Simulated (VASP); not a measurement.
# LaScSi: structure and properties in VASP, part 2 of 4

What structure does LaScSi take at this level, and what are its properties? The start is a computed cell from the Materials Project.

VASP 6.6.1; LDA; plane waves and PAW (La, Sc_sv, Si).

Still holding for the runs below: The k-mesh is coarse for a metal.

So far. Step 2 (Relaxing cell and atoms (LDA)): It ends with a largest force of 0.008 eV/Å and a pressure of -0.01 GPa. The relaxed cell has a = 4.233, c = 15.773 Å (conventional setting).

### 3. Second relaxation

The basis stayed that of the start cell while the cell moved. A rerun from the cell reached resets it; the error of the finite cutoff stays.

INCAR reads:

```
SYSTEM = LaScSi
PREC = Accurate
ENCUT = 400
EDIFF = 1E-06
NELM = 100
ISMEAR = 1
SIGMA = 0.2
LREAL = .FALSE.
ALGO = Normal
GGA = CA
NBANDS = 32
LASPH = .TRUE.
LORBIT = 11
LWAVE = .FALSE.
LCHARG = .FALSE.
KPAR = 4
IBRION = 2
NSW = 60
ISIF = 3
EDIFFG = -0.01
```

POSCAR reads:

```
LaScSi
1.0
    0.0000000000     -4.2326864279      0.0000000000
   -4.2326864279      0.0000000000      0.0000000000
    2.1163432139     -2.1163432139     -7.8862800574
La Sc Si
2 2 2
Direct
    0.3219344356      0.6780655644      0.3561311288
    0.6780655644      0.3219344356      0.6438688712
    0.5000000000      0.0000000000      0.0000000000
    0.0000000000      0.5000000000      0.0000000000
    0.1181678906      0.8818321094      0.7636642187
    0.8818321094      0.1181678906      0.2363357813
```

KPOINTS reads:

```
Automatic mesh
0
Gamma
5 5 5
0 0 0
```

Potentials, in the order of the species: La, Sc_sv and Si (LDA family, release 64).

Launch:

```bash
$ mpirun -np 4 vasp_std
```

The program printed:

```text
[... set-up lines as in an earlier step ...]
 entering main loop
       N       E                     dE             d eps       ncg     rms          rms(c)
DAV:   1     0.749141621526E+03    0.74914E+03   -0.17371E+04  1152   0.177E+03
DAV:   2     0.710762363244E+02   -0.67807E+03   -0.66753E+03  1880   0.599E+02
DAV:   3    -0.302794388265E+02   -0.10136E+03   -0.10029E+03  1952   0.288E+02
DAV:   4    -0.424865159319E+02   -0.12207E+02   -0.11864E+02  2120   0.733E+01
DAV:   5    -0.439857757836E+02   -0.14993E+01   -0.14849E+01  2136   0.260E+01    0.118E+01
DAV:   6    -0.414953275068E+02    0.24904E+01   -0.39249E+01  1824   0.332E+01    0.628E+00
DAV:   7    -0.404812915256E+02    0.10140E+01   -0.13571E+01  2296   0.209E+01    0.427E+00
DAV:   8    -0.403104062916E+02    0.17089E+00   -0.18841E+00  1960   0.104E+01    0.107E+00
DAV:   9    -0.402959797468E+02    0.14427E-01   -0.19910E-01  2104   0.342E+00    0.478E-01
DAV:  10    -0.402931833555E+02    0.27964E-02   -0.34721E-02  2272   0.122E+00    0.168E-01
DAV:  11    -0.402930538526E+02    0.12950E-03   -0.49086E-03  2208   0.423E-01    0.971E-02
DAV:  12    -0.402931916209E+02   -0.13777E-03   -0.14002E-03  2112   0.289E-01    0.623E-02
DAV:  13    -0.402931189828E+02    0.72638E-04   -0.54632E-04  2136   0.167E-01    0.167E-02
DAV:  14    -0.402931142448E+02    0.47381E-05   -0.66900E-05  2136   0.501E-02    0.761E-03
DAV:  15    -0.402931139402E+02    0.30457E-06   -0.69698E-06  1544   0.268E-02
   1 F= -.40293114E+02 E0= -.40290958E+02  d E =-.402931E+02
 curvature:   0.00 expect dE= 0.000E+00 dE for cont linesearch  0.000E+00
 trial: gam= 0.00000 g(F)=  0.430E-05 g(S)=  0.623E-05 ort = 0.000E+00 (trialstep = 0.100E+01)
 search vector abs. value=  0.105E-04
 reached required accuracy - stopping structural energy minimisation
```

It took 17 s on 4 MPI ranks of AMD EPYC 9R14 (Zen 4), shared host; peak memory 0.76 GiB.

OUTCAR, selected parts (step 3):

```text
  LATTYP: Found a body centered tetragonal cell.
 ALAT       =     4.2326864279
 C/A-ratio  =     3.7263710373

The static configuration has the point symmetry D_4h.

 Found     18 irreducible k-points:

   dimension x,y,z NGX =    28 NGY =   28 NGZ =   56
   dimension x,y,z NGXF=    56 NGYF=   56 NGZF=  112

   ENCUT  =  400.0 eV  29.40 Ry    5.42 a.u.   6.90  6.90 13.76*2*pi/ulx,y,z

   NELECT =      52.0000    total number of electrons

 E-fermi :   7.1740

 k-point     1 :       0.0000    0.0000    0.0000
  band No.  band energies     occupation
    ...
     24       6.1353      2.00000
     25       6.7389      2.00872
     26       6.7389      2.00872
     27       6.8580      2.04799
     28       6.8773      2.05677
     29       8.0095     -0.00000
     30       8.3516     -0.00000
     31       8.3516     -0.00000
     32       9.0305     -0.00000

 k-point     2 :       0.2000    0.0000   -0.0000
  band No.  band energies     occupation
    ...
     23       5.8188      2.00000
     24       6.0046      2.00000
     25       6.2440      2.00000
     26       6.6502      2.00134
     27       7.2186      0.63245
     28       7.7907     -0.00012
     29       7.8256     -0.00004
     30       7.9178     -0.00000
     31       8.2706     -0.00000
     32       8.7472     -0.00000

  Total       -0.0134183     -0.0134183     -0.0203709      0.0000000      0.0000000     -0.0000000
  in kB       -0.1521608     -0.1521608     -0.2310028      0.0000000      0.0000000     -0.0000000
  external PRESSURE =      -0.1784415 kB  Pullay stress =       0.0000000 kB

  energy-cutoff  :      400.00
  volume of cell :      141.29
      direct lattice vectors                 reciprocal lattice vectors
     0.000000000 -4.232686428  0.000000000     0.000000000 -0.236256575  0.063401248
    -4.232686428  0.000000000  0.000000000    -0.236256575  0.000000000 -0.063401248
     2.116343214 -2.116343214 -7.886280057     0.000000000  0.000000000 -0.126802497

 POSITION                                       TOTAL-FORCE (eV/Angst)
 -----------------------------------------------------------------------------------
     -2.11634     -2.11634     -2.80855        -0.000000      0.000000     -0.001136
     -0.00000     -4.23269     -5.07773         0.000000     -0.000000      0.001136
      0.00000     -2.11634      0.00000         0.000000      0.000000      0.000000
     -2.11634      0.00000      0.00000         0.000000      0.000000      0.000000
     -2.11634     -2.11634     -6.02247        -0.000000      0.000000     -0.006576
      0.00000     -4.23269     -1.86381         0.000000     -0.000000      0.006576
 -----------------------------------------------------------------------------------
    total drift:                               -0.000000      0.000000      0.000000

  FREE ENERGIE OF THE ION-ELECTRON SYSTEM (eV)
  ---------------------------------------------------
  free  energy   TOTEN  =       -40.2931139402 eV

  energy  without entropy=      -40.2866456469  energy(sigma->0) =      -40.29095784

 total charge
# of ion       s       p       d       f       tot
--------------------------------------------------
    1        2.052   5.599   0.848   0.119   8.618
    2        2.052   5.599   0.848   0.119   8.618
    3        2.265   6.156   1.114   0.000   9.534
    4        2.265   6.156   1.114   0.000   9.534
    5        0.780   0.932   0.000   0.000   1.712
    6        0.780   0.932   0.000   0.000   1.712
--------------------------------------------------
tot         10.194  25.373   3.924   0.238  39.729

[... 3 parts as in an earlier step ...]

[... 7 further parts left out ...]
```

CONTCAR:

```
LaScSi
   1.00000000000000
     0.0000000000000000   -4.2326864279000000    0.0000000000000000
    -4.2326864279000000    0.0000000000000000    0.0000000000000000
     2.1163432139000000   -2.1163432139000000   -7.8862800573999996
  La              Sc              Si
     2     2     2
Direct
     0.3219344355999993    0.6780655644000007    0.3561311288000013
     0.6780655644000007    0.3219344355999993    0.6438688711999987
     0.5000000000000000    0.0000000000000000    0.0000000000000000
     0.0000000000000000    0.5000000000000000    0.0000000000000000
     0.1181678905999988    0.8818321094000012    0.7636642187000007
     0.8818321094000012    0.1181678905999988    0.2363357812999993
```

Little changed from the start: no atom moved by 0.005 Å and no cell edge by 0.1 %.

This step gave:

* free energy (TOTEN): -40.29 eV
* energy at zero smearing: -40.29 eV
* pressure: -0.01784 GPa
* SCF cycles over all ionic steps: 15

It ends with a largest force of 0.007 eV/Å and a pressure of -0.02 GPa. The volume moved by under 0.01 %: the run met its threshold at the first step.

### 4. Density, ELF and potential (LDA)

The relaxed cell gets a fresh self-consistent run, on a basis set for its own volume, to fix the density and to check the remaining stress.

Changes to INCAR since step 3:

```diff
@@ -14,7 +14,5 @@
 LWAVE = .FALSE.
-LCHARG = .FALSE.
-KPAR = 4
-IBRION = 2
-NSW = 60
-ISIF = 3
-EDIFFG = -0.01
+LCHARG = .TRUE.
+ISIF = 2
+LELF = .TRUE.
+LVHAR = .TRUE.
```

POSCAR is that of step 3.

KPOINTS is that of step 3.

Launch:

```bash
$ mpirun -np 4 vasp_std
```

The program printed:

```text
[banner, memory and clock lines left out]
running    4 mpi-ranks, on    1 nodes
 distrk:  each k-point on    4 cores,    1 groups
 distr:  one band on    1 cores,    4 groups

 POSCAR found type information on POSCAR LaScSi
 POSCAR found :  3 types and       6 ions
 LDA part: xc-table for (Slater(with rela. corr.)+CA(PZ))
 , standard interpolation
 POSCAR, INCAR and KPOINTS ok, starting setup
 FFT: planning ... GRIDC
 FFT: planning ... GRID_SOFT
 FFT: planning ... GRID
 WAVECAR not read
 entering main loop
       N       E                     dE             d eps       ncg     rms          rms(c)
DAV:   1     0.749141621527E+03    0.74914E+03   -0.17371E+04  1152   0.177E+03
DAV:   2     0.710762363230E+02   -0.67807E+03   -0.66753E+03  1880   0.599E+02
DAV:   3    -0.302794388271E+02   -0.10136E+03   -0.10029E+03  1952   0.288E+02
DAV:   4    -0.424865159326E+02   -0.12207E+02   -0.11864E+02  2120   0.733E+01
DAV:   5    -0.439857757825E+02   -0.14993E+01   -0.14849E+01  2136   0.260E+01    0.118E+01
DAV:   6    -0.414953275065E+02    0.24904E+01   -0.39249E+01  1824   0.332E+01    0.628E+00
[... 1 cycle as in an earlier step ...]
DAV:   8    -0.403104062925E+02    0.17089E+00   -0.18841E+00  1960   0.104E+01    0.107E+00
DAV:   9    -0.402959797467E+02    0.14427E-01   -0.19910E-01  2104   0.342E+00    0.478E-01
DAV:  10    -0.402931833554E+02    0.27964E-02   -0.34721E-02  2272   0.122E+00    0.168E-01
DAV:  11    -0.402930538527E+02    0.12950E-03   -0.49086E-03  2208   0.423E-01    0.971E-02
DAV:  12    -0.402931916215E+02   -0.13777E-03   -0.14002E-03  2112   0.289E-01    0.623E-02
DAV:  13    -0.402931189826E+02    0.72639E-04   -0.54632E-04  2136   0.167E-01    0.167E-02
DAV:  14    -0.402931142447E+02    0.47379E-05   -0.66900E-05  2136   0.501E-02    0.761E-03
DAV:  15    -0.402931139401E+02    0.30459E-06   -0.69698E-06  1544   0.268E-02
   1 F= -.40293114E+02 E0= -.40290958E+02  d E =-.646829E-02
```

It took 17 s on 4 MPI ranks; peak memory 0.53 GiB; 60 s of CPU time.

From OUTCAR (step 4):

```text
The static configuration has the point symmetry D_4h.

 Found     18 irreducible k-points:

   NELECT =      52.0000    total number of electrons

 E-fermi :   7.1740

  Total       -0.0134183     -0.0134183     -0.0203710      0.0000000      0.0000000     -0.0000000
  in kB       -0.1521609     -0.1521609     -0.2310029      0.0000000      0.0000000     -0.0000000
  external PRESSURE =      -0.1784416 kB  Pullay stress =       0.0000000 kB

 POSITION                                       TOTAL-FORCE (eV/Angst)
 -----------------------------------------------------------------------------------
     -2.11634     -2.11634     -2.80855        -0.000000      0.000000     -0.001136
     -0.00000     -4.23269     -5.07773         0.000000     -0.000000      0.001136
      0.00000     -2.11634      0.00000        -0.000000     -0.000000      0.000000
     -2.11634      0.00000      0.00000         0.000000      0.000000      0.000000
     -2.11634     -2.11634     -6.02247        -0.000000      0.000000     -0.006576
      0.00000     -4.23269     -1.86381         0.000000     -0.000000      0.006576
 -----------------------------------------------------------------------------------
    total drift:                               -0.000000      0.000000      0.000000

  FREE ENERGIE OF THE ION-ELECTRON SYSTEM (eV)
  ---------------------------------------------------
  free  energy   TOTEN  =       -40.2931139401 eV

  energy  without entropy=      -40.2866456468  energy(sigma->0) =      -40.29095784

[... 16 parts as in an earlier step ...]
```

Numbers from this step:

```yaml
scf_cycles: 15
```

Valence electrons inside each PAW sphere by angular momentum. Sphere charges, by row:

```
atom  s (e)  p (e)  d (e)  f (e)  tot (e)
 La1  2.052  5.599  0.848  0.119    8.618
 La2  2.052  5.599  0.848  0.119    8.618
 Sc3  2.265  6.156  1.114      0    9.534
 Sc4  2.265  6.156  1.114      0    9.534
 Si5   0.78  0.932      0      0    1.712
 Si6   0.78  0.932      0      0    1.712
```

Valence density in the ac plane of the conventional cell at fractional y = 0.000, with atoms of La and Sc and Si within 0.2 Å of it. It is the smooth field of the valence electrons, not physical close to the nuclei.

Values in e/Å³, 24 rows by 14 columns, each cell a mean:
```
0.2 0.2 0.2 0.2 0.6 2.2 4.7 5.5 3.6 1.3 0.3 0.2 0.2 0.2
0.4 0.4 0.3 0.3 0.2 0.3 0.4 0.4 0.3 0.2 0.2 0.3 0.4 0.4
0.0 0.2 0.4 0.3 0.2 0.1 0.1 0.1 0.1 0.2 0.3 0.4 0.3 0.1
0.3 0.3 0.4 0.3 0.2 0.1 0.1 0.1 0.1 0.1 0.2 0.3 0.4 0.3
0.3 0.3 0.2 0.2 0.1 0.1 0.1 0.1 0.1 0.1 0.1 0.2 0.2 0.3
0.3 0.3 0.2 0.1 0.1 0.1 0.1 0.1 0.1 0.1 0.1 0.1 0.2 0.3
1.3 1.2 0.9 0.4 0.2 0.1 0.1 0.1 0.1 0.1 0.2 0.6 1.1 1.3
0.6 1.4 1.6 0.8 0.3 0.1 0.1 0.1 0.1 0.2 0.5 1.2 1.6 0.9
1.4 1.4 1.0 0.5 0.2 0.1 0.1 0.1 0.1 0.1 0.3 0.7 1.3 1.4
0.4 0.3 0.2 0.1 0.1 0.1 0.1 0.1 0.1 0.1 0.1 0.2 0.3 0.4
0.1 0.1 0.1 0.1 0.2 0.4 0.8 0.9 0.6 0.3 0.1 0.1 0.1 0.1
0.1 0.1 0.1 0.2 0.8 3.0 6.3 7.4 4.8 1.7 0.4 0.2 0.1 0.1
0.1 0.1 0.1 0.2 0.6 2.2 4.7 5.5 3.5 1.3 0.3 0.1 0.1 0.1
0.1 0.1 0.1 0.1 0.1 0.2 0.3 0.4 0.3 0.2 0.1 0.1 0.1 0.1
0.7 0.6 0.3 0.2 0.1 0.1 0.1 0.1 0.1 0.1 0.1 0.2 0.4 0.6
1.2 1.5 1.3 0.6 0.2 0.1 0.1 0.1 0.1 0.1 0.4 0.9 1.5 1.4
0.8 1.4 1.5 0.8 0.3 0.1 0.1 0.1 0.1 0.2 0.4 1.1 1.6 1.1
1.1 0.9 0.6 0.3 0.1 0.1 0.1 0.1 0.1 0.1 0.2 0.4 0.8 1.0
0.2 0.2 0.2 0.1 0.1 0.1 0.1 0.1 0.1 0.1 0.1 0.1 0.2 0.2
0.3 0.3 0.3 0.2 0.1 0.1 0.1 0.1 0.1 0.1 0.2 0.2 0.3 0.3
0.1 0.3 0.4 0.3 0.2 0.1 0.1 0.1 0.1 0.2 0.2 0.4 0.4 0.2
0.1 0.3 0.4 0.3 0.2 0.2 0.1 0.1 0.1 0.2 0.3 0.4 0.4 0.2
0.3 0.3 0.3 0.3 0.3 0.4 0.8 0.9 0.6 0.3 0.2 0.3 0.3 0.3
0.2 0.2 0.2 0.2 0.8 3.0 6.3 7.4 4.8 1.8 0.4 0.2 0.2 0.2
```
Columns run along a (4.2 Å), rows up along c (15.8 Å), edges of the conventional cell, whose origin can differ from the input's. Atoms in or near the plane, at fractional coordinates: La at (0.00, 0.32), La at (0.00, 0.68), Sc at (0.50, 0.50), Sc at (0.50, 0.00), Si at (0.00, 0.12), Si at (0.00, 0.88).

ELF in the ac plane of the conventional cell at fractional y = 0.000, with atoms of La and Sc and Si within 0.2 Å of it. It is the smooth field of the valence electrons, not physical close to the nuclei.

Ten even steps from '_' (0.11) to '@' (0.84), each cell a mean:
```
**++--..::**%%@@%%++..::==**
##%%%%**--........::++##%%##
__--##@@%%++::..--**%%%%**..
++##%%%%##==::..--++%%@@%%**
%%%%##**==::......--++####%%
--::........::::::......::--
@@@@%%++..__..::..__--**%%@@
++%%@@%%--________..++@@@@**
@@@@%%++..__....____::##@@@@
==--..________..______..::==
==--::____..::--::____..--==
@@%%--..==##@@@@%%**::..**@@
%%##--__::**%%@@%%++....++%%
::::..______....______..::::
**++--..____......____::==**
%%@@@@**..____..____--%%@@%%
**%%@@%%--____..__..++@@@@##
%%##**--..__..::..__..==##%%
----::::....::::::..::::::--
@@@@%%##++--....::==**%%%%@@
--++%%%%##++::..--**%%%%##==
::==%%%%##==....::**%%%%**--
%%%%##++::::----::..--**%%%%
++==::__--##@@@@%%**..__--++
```
Columns run along a (4.2 Å), rows up along c (15.8 Å), edges of the conventional cell, whose origin can differ from the input's. Atoms in or near the plane, at fractional coordinates: La at (0.00, 0.32), La at (0.00, 0.68), Sc at (0.50, 0.50), Sc at (0.50, 0.00), Si at (0.00, 0.12), Si at (0.00, 0.88).

Electrostatic potential energy in the ac plane of the conventional cell at fractional y = 0.000, with atoms of La and Sc and Si within 0.2 Å of it. With pseudopotentials it is smooth inside the atoms' cores, unlike the true potential.

Values in eV, 24 rows by 14 columns, each cell a mean:
```
  1   1   0  -4 -11 -21 -26 -28 -24 -17  -7  -1   1   1
-25 -16  -6  -2  -2  -4  -7  -8  -6  -3  -2  -3 -10 -22
-91 -75 -32  -6   0   2   2   2   2   1  -2 -14 -52 -87
-59 -42 -16  -3   1   3   3   3   3   2   0  -7 -27 -53
 -3  -2   0   2   2   3   2   2   2   3   2   1  -1  -2
 -5  -4  -2   0   1   2   2   2   2   2   1  -1  -3  -5
-57 -45 -24 -10  -3   1   2   2   2  -1  -5 -15 -34 -52
-94 -92 -60 -23  -6   0   2   2   1  -3 -12 -37 -79 -94
-71 -59 -33 -13  -3   1   2   3   2  -1  -7 -20 -45 -67
 -9  -7  -4  -1   0   1   1   1   1   1   0  -2  -5  -8
  2   2   1   0  -4  -9 -12 -13 -11  -6  -2   1   2   2
  3   3   1  -4 -14 -23 -29 -30 -27 -19  -9  -1   2   3
  3   3   1  -3 -12 -21 -27 -28 -24 -17  -7  -1   2   3
  1   1   1   0  -2  -5  -7  -8  -6  -3  -1   1   1   1
-19 -14  -8  -3   0   1   2   2   2   1  -1  -5 -11 -17
-85 -75 -44 -17  -5   0   2   3   2  -2  -9 -27 -60 -82
-92 -87 -55 -21  -6   0   2   2   1  -2 -11 -34 -73 -91
-37 -28 -15  -6  -1   1   2   2   2   0  -3 -10 -21 -34
 -2  -1   0   1   2   2   2   2   2   2   2   1  -1  -2
 -9  -5  -1   1   2   3   3   2   3   3   2   0  -3  -7
-77 -59 -23  -5   1   2   3   3   3   2  -1 -10 -40 -71
-82 -64 -26  -5   0   1   1   1   1   1  -2 -11 -43 -76
-11  -7  -3  -2  -4  -8 -12 -13 -11  -6  -2  -2  -4  -9
  2   2   0  -4 -14 -23 -29 -30 -27 -19  -9  -2   1   2
```
Columns run along a (4.2 Å; values clipped at the 3rd and 97th percentile), rows up along c (15.8 Å), edges of the conventional cell, whose origin can differ from the input's. Atoms in or near the plane, at fractional coordinates: La at (0.00, 0.32), La at (0.00, 0.68), Sc at (0.50, 0.50), Sc at (0.50, 0.00), Si at (0.00, 0.12), Si at (0.00, 0.88).

In this run the pressure is -0.02 GPa, small enough to go on.

(Part 2 of 4 ends here.)

[Lines on the potential files, build, host, timing and source positions are cut from VASP's logs without a mark.]

[Logs are printed without paths, hosts, clocks, repeated set-up lines and the standing remarks that a program may print on its own settings, such as how far it seeks lower states.]

[Hosts, paths, dates, database ids (printed as entryN), source tags and the programs' standing remarks are cut or masked in the printed files.]

[A measured line is paired with the nearest computed mode of its activity, which favours agreement.]

[In band tables of VASP the shares of atoms and orbitals are scaled to a sum of 1 inside the atoms' spheres.]
